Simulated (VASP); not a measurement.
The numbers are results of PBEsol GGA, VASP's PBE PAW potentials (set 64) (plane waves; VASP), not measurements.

The input files of a VASP run:

File KPOINTS:
```
Automatic mesh
0
Gamma
8 8 8
0 0 0
```

**POSCAR**
```
BAsO4
1
   -2.2459350000     2.2459350000     3.4059300000
    2.2459350000    -2.2459350000     3.4059300000
    2.2459350000     2.2459350000    -3.4059300000
B As O
1 1 4
Direct
  0.2500000000   0.7500000000   0.5000000000
  0.0000000000   0.0000000000   0.0000000000
  0.1439200000   0.0266300000   0.4355900000
  0.9733700000   0.4089600000   0.1172900000
  0.5910400000   0.7083300000   0.5644100000
  0.2916700000   0.8560800000   0.8827100000
```

INCAR:
```
ALGO=Normal
EDIFF=1E-6
EDIFFG=-0.01
ENCUT=400
GGA=PS
IBRION=2
ISIF=3
ISMEAR=0
LASPH=T
LCHARG=F
LMAXMIX=4
LREAL=F
LWAVE=F
NELM=100
NSW=50
PREC=Accurate
SIGMA=0.01
SYSTEM=BAsO4
```

POTCAR, in this order: B As O (PBE.64 set). Program: vasp_std.

The run wrote:

File OSZICAR:
```
...
DAV:   1    -0.433611004570E+02   -0.19204E-01   -0.18725E+00  3120   0.115E+01    0.862E-01
DAV:   2    -0.433500981070E+02    0.11002E-01   -0.65324E-02  3528   0.199E+00    0.258E-01
DAV:   3    -0.433488383351E+02    0.12598E-02   -0.46094E-03  3576   0.500E-01    0.937E-02
DAV:   4    -0.433487005038E+02    0.13783E-03   -0.47938E-04  3676   0.171E-01    0.352E-02
DAV:   5    -0.433486916424E+02    0.88614E-05   -0.52947E-05  3536   0.542E-02    0.161E-02
DAV:   6    -0.433486915533E+02    0.89078E-07   -0.45352E-06  3388   0.170E-02
   3 F= -.43348692E+02 E0= -.43348692E+02  d E =-.232711E-01
       N       E                     dE             d eps       ncg     rms          rms(c)
DAV:   1    -0.434208969423E+02   -0.72205E-01   -0.13747E+01  3120   0.309E+01    0.192E+00
DAV:   2    -0.433851891485E+02    0.35708E-01   -0.44823E-01  3520   0.514E+00    0.513E-01
DAV:   3    -0.433804801761E+02    0.47090E-02   -0.13285E-02  3572   0.955E-01    0.225E-01
DAV:   4    -0.433792270238E+02    0.12532E-02   -0.39468E-03  3608   0.533E-01    0.536E-02
DAV:   5    -0.433792734932E+02   -0.46469E-04   -0.48953E-04  3496   0.174E-01    0.391E-02
DAV:   6    -0.433792750167E+02   -0.15235E-05   -0.12260E-05  3428   0.281E-02    0.237E-02
DAV:   7    -0.433792801075E+02   -0.50908E-05   -0.92850E-06  3644   0.291E-02    0.273E-03
DAV:   8    -0.433792803648E+02   -0.25730E-06   -0.11916E-06  1580   0.930E-03
   4 F= -.43379280E+02 E0= -.43379280E+02  d E =-.305888E-01
       N       E                     dE             d eps       ncg     rms          rms(c)
DAV:   1    -0.434776065967E+02   -0.98326E-01   -0.27240E+01  3120   0.436E+01    0.277E+00
DAV:   2    -0.434063905455E+02    0.71216E-01   -0.95568E-01  3516   0.747E+00    0.728E-01
DAV:   3    -0.433967613173E+02    0.96292E-02   -0.26175E-02  3568   0.136E+00    0.330E-01
DAV:   4    -0.433941122459E+02    0.26491E-02   -0.89966E-03  3584   0.803E-01    0.780E-02
DAV:   5    -0.433942138102E+02   -0.10156E-03   -0.10938E-03  3528   0.260E-01    0.585E-02
DAV:   6    -0.433942146113E+02   -0.80109E-06   -0.27902E-05  3460   0.419E-02    0.354E-02
DAV:   7    -0.433942230871E+02   -0.84758E-05   -0.19384E-05  3620   0.430E-02    0.410E-03
DAV:   8    -0.433942234499E+02   -0.36275E-06   -0.26845E-06  2296   0.137E-02
   5 F= -.43394223E+02 E0= -.43394223E+02  d E =-.455319E-01
       N       E                     dE             d eps       ncg     rms          rms(c)
DAV:   1    -0.433946200063E+02   -0.39692E-03   -0.10012E-01  3120   0.263E+00    0.163E-01
DAV:   2    -0.433943351821E+02    0.28482E-03   -0.29169E-03  3536   0.419E-01    0.457E-02
DAV:   3    -0.433942987592E+02    0.36423E-04   -0.10633E-04  3520   0.822E-02    0.185E-02
DAV:   4    -0.433942897995E+02    0.89597E-05   -0.23567E-05  3592   0.408E-02    0.473E-03
DAV:   5    -0.433942897239E+02    0.75606E-07   -0.28589E-06  2648   0.134E-02
   6 F= -.43394290E+02 E0= -.43394290E+02  d E =-.455982E-01
       N       E                     dE             d eps       ncg     rms          rms(c)
DAV:   1    -0.433987899598E+02   -0.45002E-02   -0.10659E+00  3120   0.861E+00    0.445E-01
DAV:   2    -0.433981509205E+02    0.63904E-03   -0.23286E-02  3528   0.118E+00    0.206E-01
DAV:   3    -0.433975176078E+02    0.63331E-03   -0.70396E-04  3656   0.251E-01    0.847E-02
DAV:   4    -0.433974111758E+02    0.10643E-03   -0.29158E-04  3636   0.153E-01    0.137E-02
DAV:   5    -0.433974129566E+02   -0.17808E-05   -0.26251E-05  3380   0.433E-02    0.849E-03
DAV:   6    -0.433974134713E+02   -0.51469E-06   -0.15140E-06  1740   0.102E-02
   7 F= -.43397413E+02 E0= -.43397413E+02  d E =-.312375E-02
       N       E                     dE             d eps       ncg     rms          rms(c)
DAV:   1    -0.434002953511E+02   -0.28824E-02   -0.12791E+00  3120   0.944E+00    0.490E-01
DAV:   2    -0.433995050428E+02    0.79031E-03   -0.28157E-02  3508   0.130E+00    0.226E-01
DAV:   3    -0.433987457193E+02    0.75932E-03   -0.83959E-04  3640   0.275E-01    0.935E-02
DAV:   4    -0.433986160616E+02    0.12966E-03   -0.35651E-04  3648   0.169E-01    0.150E-02
DAV:   5    -0.433986183091E+02   -0.22475E-05   -0.32372E-05  3376   0.480E-02    0.937E-03
DAV:   6    -0.433986189501E+02   -0.64097E-06   -0.18374E-06  1828   0.113E-02
   8 F= -.43398619E+02 E0= -.43398619E+02  d E =-.432923E-02
       N       E                     dE             d eps       ncg     rms          rms(c)
DAV:   1    -0.434018883563E+02   -0.32700E-02   -0.52002E-01  3120   0.609E+00    0.431E-01
DAV:   2    -0.434003497381E+02    0.15386E-02   -0.11886E-02  3648   0.882E-01    0.176E-01
DAV:   3    -0.433998809994E+02    0.46874E-03   -0.75592E-04  3396   0.229E-01    0.689E-02
DAV:   4    -0.433997951093E+02    0.85890E-04   -0.17166E-04  3560   0.117E-01    0.152E-02
DAV:   5    -0.433997956714E+02   -0.56211E-06   -0.19276E-05  3520   0.351E-02    0.644E-03
DAV:   6    -0.433997964569E+02   -0.78551E-06   -0.78095E-07  1580   0.799E-03
   9 F= -.43399796E+02 E0= -.43399796E+02  d E =-.117751E-02
       N       E                     dE             d eps       ncg     rms          rms(c)
DAV:   1    -0.433998178094E+02   -0.22138E-04   -0.31133E-03  3120   0.471E-01    0.337E-02
DAV:   2    -0.433998081264E+02    0.96829E-05   -0.69311E-05  3616   0.675E-02    0.138E-02
DAV:   3    -0.433998051560E+02    0.29704E-05   -0.45699E-06  3164   0.176E-02    0.538E-03
DAV:   4    -0.433998044804E+02    0.67564E-06   -0.86779E-07  1560   0.886E-03
  10 F= -.43399804E+02 E0= -.43399804E+02  d E =-.118553E-02
       N       E                     dE             d eps       ncg     rms          rms(c)
DAV:   1    -0.434000838648E+02   -0.27871E-03   -0.16208E-02  3120   0.108E+00    0.812E-02
DAV:   2    -0.434000001063E+02    0.83759E-04   -0.30746E-04  3508   0.142E-01    0.371E-02
DAV:   3    -0.433999784254E+02    0.21681E-04   -0.42905E-05  3452   0.509E-02    0.123E-02
DAV:   4    -0.433999755992E+02    0.28263E-05   -0.71579E-06  3432   0.223E-02    0.340E-03
DAV:   5    -0.433999753271E+02    0.27206E-06   -0.99242E-07  1560   0.816E-03
  11 F= -.43399975E+02 E0= -.43399975E+02  d E =-.170847E-03
       N       E                     dE             d eps       ncg     rms          rms(c)
DAV:   1    -0.434005983942E+02   -0.62280E-03   -0.71896E-02  3120   0.228E+00    0.170E-01
DAV:   2    -0.434002322677E+02    0.36613E-03   -0.13557E-03  3508   0.299E-01    0.778E-02
DAV:   3    -0.434001364465E+02    0.95821E-04   -0.19123E-04  3456   0.107E-01    0.256E-02
DAV:   4    -0.434001246698E+02    0.11777E-04   -0.31951E-05  3456   0.470E-02    0.722E-03
DAV:   5    -0.434001237562E+02    0.91363E-06   -0.48407E-06  3212   0.172E-02
  12 F= -.43400124E+02 E0= -.43400124E+02  d E =-.319276E-03
       N       E                     dE             d eps       ncg     rms          rms(c)
DAV:   1    -0.434002403344E+02   -0.11566E-03   -0.10633E-02  3120   0.875E-01    0.443E-02
DAV:   2    -0.434002327570E+02    0.75774E-05   -0.16604E-04  3424   0.102E-01    0.243E-02
DAV:   3    -0.434002235138E+02    0.92431E-05   -0.12202E-05  3644   0.323E-02    0.475E-03
DAV:   4    -0.434002233882E+02    0.12564E-06   -0.15554E-06  1620   0.109E-02
  13 F= -.43400223E+02 E0= -.43400223E+02  d E =-.996320E-04
       N       E                     dE             d eps       ncg     rms          rms(c)
DAV:   1    -0.434003703167E+02   -0.14680E-03   -0.40392E-02  3120   0.171E+00    0.861E-02
DAV:   2    -0.434003409376E+02    0.29379E-04   -0.62754E-04  3424   0.198E-01    0.473E-02
DAV:   3    -0.434003054386E+02    0.35499E-04   -0.46639E-05  3644   0.630E-02    0.913E-03
DAV:   4    -0.434003048865E+02    0.55217E-06   -0.64387E-06  3264   0.212E-02
  14 F= -.43400305E+02 E0= -.43400305E+02  d E =-.181130E-03
```

### OUTCAR
```
------------------------ aborting loop because EDIFF is reached ----------------------------------------
  FORCE on cell =-STRESS in cart. coord.  units (eV):
  Direction    XX          YY          ZZ          XY          YZ          ZX
  --------------------------------------------------------------------------------------
  Total        0.0102552      0.0102552     -0.0172461     -0.0000006     -0.0000000      0.0000000
  in kB        0.2528706      0.2528706     -0.4252524     -0.0000154     -0.0000000      0.0000000
  external PRESSURE =       0.0268296 kB  Pullay stress =       0.0000000 kB
  volume of cell :       64.98
      direct lattice vectors                 reciprocal lattice vectors
    -2.197139803  2.197139509  3.364957957    -0.000000015  0.227568602  0.148590267
     2.197139803 -2.197139509  3.364957957     0.227568602  0.000000015  0.148590267
     2.197139509  2.197139803 -3.364957957     0.227568587  0.227568617  0.000000000
 POSITION                                       TOTAL-FORCE (eV/Angst)
 -----------------------------------------------------------------------------------
      2.19714      0.00000      1.68248         0.000000     -0.000000      0.000000
     -0.00000      0.00000      0.00000         0.000000     -0.000000      0.000000
      0.77217      1.23019     -0.89507        -0.000226     -0.007155     -0.006051
     -0.96694      1.42497      4.26003        -0.007155      0.000226      0.006051
      1.42497      0.96694      2.46989         0.000226      0.007155     -0.006051
      3.16408      0.77217      0.89507         0.007155     -0.000226      0.006051
 -----------------------------------------------------------------------------------
    total drift:                               -0.000006     -0.000006     -0.000006
  FREE ENERGIE OF THE ION-ELECTRON SYSTEM (eV)
  ---------------------------------------------------
  free  energy   TOTEN  =       -43.4003048865 eV

  energy  without entropy=      -43.4003048865  energy(sigma->0) =      -43.40030489

 reached required accuracy - stopping structural energy minimisation
```
(Selected blocks of OUTCAR.)

CONTCAR:
```
BAsO4
   1.00000000000000
    -2.1971398031210230    2.1971395086668988    3.3649579565607475
     2.1971398031210230   -2.1971395086668988    3.3649579565607475
     2.1971395086668988    2.1971398031210230   -3.3649579565607475
  B               As              O
     1     1     4
Direct
     0.2500000000000000    0.7500000000000000    0.5000000000000000
     0.0000000000000000    0.0000000000000000    0.0000000000000000
     0.1469552760188784    0.0427224390330931    0.4556746055159163
     0.9572775609669069    0.4129521664828233    0.1042328369857783
     0.5870478335171767    0.6912806705029551    0.5443253944840837
     0.3087193294970450    0.8530447239811216    0.8957671630142218
```

At this cut-off the stress carries a Pulay error, which pulls relaxed volumes low. Energy and stress use the plane-wave basis of the starting cell.

The structure comes from a computed database's BAsO4 entry (I-4); how it stands against other phases isn't given here. This run relaxes it. Symmetry was kept, so distortions that lower it aren't found. The run is one of a series of settings (EDIFFG = -0.01, IBRION = 2, ISIF = 3, NSW = 50 against the base run), some of them coarse on purpose.
